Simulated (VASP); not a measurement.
Computed with LDA (Ceperley-Alder, Perdew-Zunger), VASP's LDA PAW potentials (set 64) (plane waves; VASP).

Input for VASP

**KPOINTS**
```
Automatic mesh
0
Gamma
10 10 10
0 0 0
```

### POSCAR
```
KF
1
    0.0000000000     2.3312975543     2.3312975543
    2.3312975543     0.0000000000     2.3312975543
    2.3312975543     2.3312975543    -0.0000000000
K F
1 1
Direct
  0.0000000000   0.0000000000   0.0000000000
  0.5000000000   0.5000000000   0.5000000000
```

### INCAR
```
SYSTEM = KF
PREC = Accurate; ENCUT = 620; LREAL = .FALSE.
LASPH = .TRUE.
EDIFF = 1E-6; NELM = 100; ALGO = Normal
ISMEAR = 0; SIGMA = 0.05
IBRION = 2; NSW = 40; ISIF = 3
EDIFFG = -0.02; PSTRESS = 300
LWAVE = .FALSE.; LCHARG = .FALSE.
```

POTCAR, in this order: K_sv F (LDA.64 set). Program: vasp_std.

The run wrote:

OSZICAR:
```
       N       E                     dE             d eps       ncg     rms          rms(c)
DAV:   1     0.142033211128E+03    0.14203E+03   -0.98852E+03  1128   0.158E+03
DAV:   2    -0.380270683801E+01   -0.14584E+03   -0.12785E+03  1308   0.381E+02
DAV:   3    -0.948518303387E+01   -0.56825E+01   -0.56445E+01  1468   0.751E+01
DAV:   4    -0.963594412607E+01   -0.15076E+00   -0.15061E+00  1548   0.114E+01
DAV:   5    -0.964032938015E+01   -0.43853E-02   -0.43852E-02  1504   0.151E+00    0.905E+00
DAV:   6    -0.847316867393E+01    0.11672E+01   -0.40239E+00  1272   0.265E+01    0.866E+00
DAV:   7    -0.844432143837E+01    0.28847E-01   -0.11177E-01  1396   0.358E+00    0.521E+00
DAV:   8    -0.842572324434E+01    0.18598E-01   -0.35763E-02  1400   0.237E+00    0.218E-01
DAV:   9    -0.842563933777E+01    0.83907E-04   -0.49379E-03  1628   0.650E-01    0.991E-02
DAV:  10    -0.842564374218E+01   -0.44044E-05   -0.39224E-04  1288   0.241E-01    0.267E-02
DAV:  11    -0.842563878442E+01    0.49578E-05   -0.31584E-05  1400   0.680E-02    0.653E-03
DAV:  12    -0.842563901779E+01   -0.23336E-06   -0.12096E-06   976   0.131E-02
   1 F= -.36806655E+01 E0= -.36806655E+01  d E =-.368067E+01
```

**OUTCAR**
```
------------------------ aborting loop because EDIFF is reached ----------------------------------------
  FORCE on cell =-STRESS in cart. coord.  units (eV):
  Direction    XX          YY          ZZ          XY          YZ          ZX
  --------------------------------------------------------------------------------------
  Total        4.7397770      4.7397770      4.7397770      0.0000000      0.0000000     -0.0000000
  in kB      299.6714545    299.6714545    299.6714545      0.0000000      0.0000000     -0.0000000
  external PRESSURE =      -0.3285455 kB  Pullay stress =     300.0000000 kB
  volume of cell :       25.34
      direct lattice vectors                 reciprocal lattice vectors
     0.000000000  2.331297554  2.331297554    -0.214472837  0.214472837  0.214472837
     2.331297554  0.000000000  2.331297554     0.214472837 -0.214472837  0.214472837
     2.331297554  2.331297554  0.000000000     0.214472837  0.214472837 -0.214472837
  FREE ENERGIE OF THE ION-ELECTRON SYSTEM (eV)
  ---------------------------------------------------
  free  energy   TOTEN  =        -8.4256390178 eV

  energy  without entropy=       -8.4256390178  energy(sigma->0) =       -8.42563902
  enthalpy is  TOTEN    =        -3.6806655078 eV   P V=        4.7449735100

 reached required accuracy - stopping structural energy minimisation
```
(Selected blocks of OUTCAR.)

The compound is KF, held in the rock salt structure, though at this pressure the CsCl structure is the stable one. It was relaxed first under an external pressure of 30 GPa.
